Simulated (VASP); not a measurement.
All values below come from LDA (Ceperley-Alder, Perdew-Zunger), VASP's LDA PAW potentials (set 64) (plane waves; VASP 6.6.1).

A VASP calculation is set up with these files.

**INCAR**
```
ALGO = Normal
EDIFF = 1E-6
EDIFFG = -0.01
ENCUT = 400
IBRION = 2
ISIF = 3
ISMEAR = 1
LASPH = .True.
LCHARG = .False.
LMAXMIX = 6
LREAL = .False.
LWAVE = .False.
NELM = 100
NSW = 60
PREC = Accurate
SIGMA = 0.1
SYSTEM = HgS
```

### POSCAR
```
HgS
1
    0.0000000000     2.9154676913     2.9154676913
    2.9154676913     0.0000000000     2.9154676913
    2.9154676913     2.9154676913    -0.0000000000
Hg S
1 1
Direct
  0.0000000000   0.0000000000   0.0000000000
  0.2500000000   0.2500000000   0.2500000000
```

**KPOINTS**
```
kpoints
0
Gamma
  10 10 10
```

POTCAR, in this order: Hg S (LDA.64 set). Program: vasp_std.

Output

File OSZICAR:
```
...
DAV:  11    -0.597769625976E+01   -0.58288E-06   -0.10505E-05  1477   0.261E-02    0.633E-02
DAV:  12    -0.597769654746E+01   -0.28770E-06   -0.17934E-07   696   0.342E-03
   1 F= -.59776965E+01 E0= -.59777659E+01  d E =-.597770E+01
       N       E                     dE             d eps       ncg     rms          rms(c)
DAV:   1    -0.597805654198E+01   -0.36028E-03   -0.84138E-03  1252   0.122E+00    0.147E-01
DAV:   2    -0.597766738499E+01    0.38916E-03   -0.94003E-04  1317   0.505E-01    0.694E-02
DAV:   3    -0.597762964732E+01    0.37738E-04   -0.11810E-04  1332   0.125E-01    0.669E-02
DAV:   4    -0.597762547983E+01    0.41675E-05   -0.88512E-06  1287   0.336E-02    0.800E-03
DAV:   5    -0.597762485726E+01    0.62257E-06   -0.30909E-06  1012   0.303E-02
   2 F= -.59776249E+01 E0= -.59776941E+01  d E =0.716902E-04
       N       E                     dE             d eps       ncg     rms          rms(c)
DAV:   1    -0.597792430290E+01   -0.29882E-03   -0.48740E-03  1257   0.933E-01    0.119E-01
DAV:   2    -0.597770514281E+01    0.21916E-03   -0.53089E-04  1317   0.376E-01    0.475E-02
DAV:   3    -0.597768363019E+01    0.21513E-04   -0.68346E-05  1317   0.953E-02    0.441E-02
DAV:   4    -0.597768161704E+01    0.20132E-05   -0.45127E-06  1267   0.249E-02    0.508E-03
DAV:   5    -0.597768127349E+01    0.34355E-06   -0.15789E-06   783   0.218E-02
   3 F= -.59776813E+01 E0= -.59777506E+01  d E =0.152740E-04
       N       E                     dE             d eps       ncg     rms          rms(c)
DAV:   1    -0.597769861527E+01   -0.16998E-04   -0.20623E-04  1277   0.194E-01    0.236E-02
DAV:   2    -0.597768986519E+01    0.87501E-05   -0.20624E-05  1332   0.741E-02    0.901E-03
DAV:   3    -0.597768898378E+01    0.88141E-06   -0.26783E-06   815   0.193E-02
   4 F= -.59776890E+01 E0= -.59777583E+01  d E =0.756368E-05
       N       E                     dE             d eps       ncg     rms          rms(c)
DAV:   1    -0.597769394835E+01   -0.40832E-05   -0.38831E-05  1277   0.865E-02    0.107E-02
DAV:   2    -0.597769200869E+01    0.19397E-05   -0.44408E-06  1032   0.352E-02    0.433E-03
DAV:   3    -0.597769182102E+01    0.18768E-06   -0.60927E-07   626   0.903E-03
   5 F= -.59776918E+01 E0= -.59777612E+01  d E =0.472644E-05
       N       E                     dE             d eps       ncg     rms          rms(c)
DAV:   1    -0.597769331135E+01   -0.13027E-05   -0.67768E-06  1082   0.366E-02    0.465E-03
DAV:   2    -0.597769296810E+01    0.34326E-06   -0.76935E-07   626   0.150E-02
   6 F= -.59776930E+01 E0= -.59777623E+01  d E =0.357937E-05
       N       E                     dE             d eps       ncg     rms          rms(c)
DAV:   1    -0.597769356338E+01   -0.25202E-06   -0.91652E-07   626   0.134E-02    0.158E-03
DAV:   2    -0.597769348028E+01    0.83093E-07   -0.14986E-07   626   0.654E-03
   7 F= -.59776935E+01 E0= -.59777628E+01  d E =0.306718E-05
       N       E                     dE             d eps       ncg     rms          rms(c)
DAV:   1    -0.597769370234E+01   -0.13897E-06   -0.14161E-07   626   0.532E-03    0.972E-04
DAV:   2    -0.597769368571E+01    0.16629E-07   -0.26128E-08   626   0.271E-03
   8 F= -.59776937E+01 E0= -.59777630E+01  d E =0.286175E-05
       N       E                     dE             d eps       ncg     rms          rms(c)
DAV:   1    -0.597769378081E+01   -0.78462E-07   -0.28236E-08   611   0.237E-03    0.532E-04
DAV:   2    -0.597769377788E+01    0.29231E-08   -0.47061E-09   611   0.116E-03
   9 F= -.59776938E+01 E0= -.59777631E+01  d E =0.276958E-05
       N       E                     dE             d eps       ncg     rms          rms(c)
DAV:   1    -0.597769382171E+01   -0.40901E-07   -0.63255E-09   611   0.111E-03    0.245E-04
DAV:   2    -0.597769382089E+01    0.81218E-09   -0.94859E-10   611   0.519E-04
  10 F= -.59776938E+01 E0= -.59777632E+01  d E =0.272657E-05
       N       E                     dE             d eps       ncg     rms          rms(c)
DAV:   1    -0.597769384171E+01   -0.20008E-07   -0.14731E-09   611   0.536E-04    0.110E-04
DAV:   2    -0.597769384142E+01    0.29195E-09   -0.21595E-10   611   0.247E-04
  11 F= -.59776938E+01 E0= -.59777632E+01  d E =0.270604E-05
       N       E                     dE             d eps       ncg     rms          rms(c)
DAV:   1    -0.597769385140E+01   -0.96886E-08   -0.33765E-10   611   0.257E-04    0.516E-05
DAV:   2    -0.597769385147E+01   -0.64801E-10   -0.50581E-11   611   0.119E-04
  12 F= -.59776939E+01 E0= -.59777632E+01  d E =0.269599E-05
       N       E                     dE             d eps       ncg     rms          rms(c)
DAV:   1    -0.597769385586E+01   -0.44590E-08   -0.77435E-11   611   0.123E-04    0.248E-05
DAV:   2    -0.597769385615E+01   -0.28786E-09   -0.13277E-11   611   0.572E-05
  13 F= -.59776939E+01 E0= -.59777632E+01  d E =0.269131E-05
       N       E                     dE             d eps       ncg     rms          rms(c)
DAV:   1    -0.597769385845E+01   -0.25893E-08   -0.13820E-11   611   0.587E-05    0.119E-05
DAV:   2    -0.597769385835E+01    0.96179E-10    0.78144E-13   611   0.274E-05
  14 F= -.59776939E+01 E0= -.59777632E+01  d E =0.268911E-05
       N       E                     dE             d eps       ncg     rms          rms(c)
DAV:   1    -0.597769385920E+01   -0.74874E-09   -0.39831E-12   611   0.282E-05    0.571E-06
DAV:   2    -0.597769385924E+01   -0.45020E-10   -0.37282E-12   611   0.131E-05
  15 F= -.59776939E+01 E0= -.59777632E+01  d E =0.268822E-05
       N       E                     dE             d eps       ncg     rms          rms(c)
DAV:   1    -0.597769385979E+01   -0.58913E-09   -0.67462E-13   611   0.135E-05    0.274E-06
DAV:   2    -0.597769385989E+01   -0.10346E-09   -0.15935E-12   611   0.631E-06
  16 F= -.59776939E+01 E0= -.59777632E+01  d E =0.268757E-05
       N       E                     dE             d eps       ncg     rms          rms(c)
DAV:   1    -0.597769386010E+01   -0.31491E-09   -0.14634E-12   611   0.650E-06    0.131E-06
DAV:   2    -0.597769386031E+01   -0.20691E-09   -0.23302E-12   611   0.303E-06
  17 F= -.59776939E+01 E0= -.59777632E+01  d E =0.268715E-05
       N       E                     dE             d eps       ncg     rms          rms(c)
DAV:   1    -0.597769386053E+01   -0.42655E-09   -0.54906E-13   611   0.312E-06    0.630E-07
DAV:   2    -0.597769386055E+01   -0.21600E-10    0.10301E-12   611   0.146E-06
  18 F= -.59776939E+01 E0= -.59777632E+01  d E =0.268691E-05
       N       E                     dE             d eps       ncg     rms          rms(c)
DAV:   1    -0.597769386034E+01    0.18872E-09    0.16810E-13   611   0.150E-06    0.303E-07
DAV:   2    -0.597769386029E+01    0.47521E-10   -0.14404E-13   611   0.699E-07
  19 F= -.59776939E+01 E0= -.59777632E+01  d E =0.268717E-05
       N       E                     dE             d eps       ncg     rms          rms(c)
DAV:   1    -0.597795080450E+01   -0.25694E-03   -0.49197E-03  1252   0.940E-01    0.119E-01
DAV:   2    -0.597773207994E+01    0.21872E-03   -0.52672E-04  1312   0.374E-01    0.470E-02
DAV:   3    -0.597771053593E+01    0.21544E-04   -0.68400E-05  1317   0.955E-02    0.440E-02
DAV:   4    -0.597770856008E+01    0.19758E-05   -0.45478E-06  1262   0.250E-02    0.514E-03
DAV:   5    -0.597770821856E+01    0.34152E-06   -0.15933E-06   779   0.218E-02
  20 F= -.59777082E+01 E0= -.59777776E+01  d E =-.143583E-04
```

File OUTCAR:
```
------------------------ aborting loop because EDIFF is reached ----------------------------------------
  FORCE on cell =-STRESS in cart. coord.  units (eV):
  Direction    XX          YY          ZZ          XY          YZ          ZX
  --------------------------------------------------------------------------------------
  Total        0.0046172      0.0046172      0.0046172      0.0000000      0.0000000     -0.0000000
  in kB        0.1494394      0.1494394      0.1494394      0.0000000      0.0000000     -0.0000000
  external PRESSURE =       0.1494394 kB  Pullay stress =       0.0000000 kB
  volume of cell :       49.50
      direct lattice vectors                 reciprocal lattice vectors
     0.000000000  2.914285081  2.914285081    -0.171568665  0.171568665  0.171568665
     2.914285081  0.000000000  2.914285081     0.171568665 -0.171568665  0.171568665
     2.914285081  2.914285081  0.000000000     0.171568665  0.171568665 -0.171568665
  FREE ENERGIE OF THE ION-ELECTRON SYSTEM (eV)
  ---------------------------------------------------
  free  energy   TOTEN  =        -5.9777082186 eV

  energy  without entropy=       -5.9779164926  energy(sigma->0) =       -5.97777764

 reached required accuracy - stopping structural energy minimisation
```
(Selected blocks of OUTCAR.)

### CONTCAR
```
HgS
   1.00000000000000
     0.0000000000000000    2.9142850805729656    2.9142850805729656
     2.9142850805729656    0.0000000000000000    2.9142850805729656
     2.9142850805729656    2.9142850805729656    0.0000000000000000
  Hg              S
     1     1
Direct
     1.0000000000000000    0.0000000000000000    0.0000000000000000
     0.2500000000000000    0.2500000000000000    0.2500000000000000
```

**OUTCAR**
```
 val. band max:        1.9786204268   @ k =   0.1000   0.0000   0.0000

 cond. band min:       2.0831151037   @ k =   0.0000   0.0000   0.0000


 Fermi energy:         2.0749732806

 k-point     1 :       0.0000    0.0000    0.0000
  band No.  band energies     occupation
      1     -11.2749      2.00000
      2      -5.1630      2.00000
      3      -5.1630      2.00000
      4      -5.1630      2.00000
      5      -4.2248      2.00000
      6      -4.2248      2.00000
      7       1.4757      2.00000
      8       2.0831      0.86270
      9       2.0831      0.86270
     10       2.0831      0.86269
     11       7.9421      0.00000
     12       7.9421      0.00000
     13       7.9421      0.00000

 k-point     2 :       0.1000    0.0000    0.0000
  band No.  band energies     occupation
      1     -11.2225      2.00000
      2      -5.1503      2.00000
      3      -5.1379      2.00000
      4      -5.1379      2.00000
      5      -4.2273      2.00000
      6      -4.2273      2.00000
      7       0.7567      2.00000
      8       1.9786      2.04183
      9       1.9786      2.04183
     10       2.6324     -0.00000
     11       7.6271      0.00000
     12       8.0851      0.00000
     13       8.0851      0.00000

 k-point     3 :       0.2000    0.0000    0.0000
  band No.  band energies     occupation
      1     -11.0827      2.00000
      2      -5.0796      2.00000
      3      -5.0757      2.00000
      4      -5.0757      2.00000
      5      -4.2264      2.00000
      6      -4.2264      2.00000
      7      -0.3573      2.00000
      8       1.7159      2.00000
      9       1.7159      2.00000
     10       3.1937     -0.00000
     11       7.3858      0.00000
     12       8.3995      0.00000
     13       8.3995      0.00000

 k-point     4 :       0.3000    0.0000    0.0000
  band No.  band energies     occupation
      1     -10.9044      2.00000
      2      -5.0089      2.00000
      3      -5.0089      2.00000
...
```

Unless said otherwise, spin-orbit coupling is left out, though it shifts the bands of the heavy elements here.

The structure comes from a computed database's HgS entry (F-43m); how it stands against other phases isn't given here. This run relaxes it. Symmetry was kept, so distortions that lower it aren't found. The start is the result of an earlier pass.
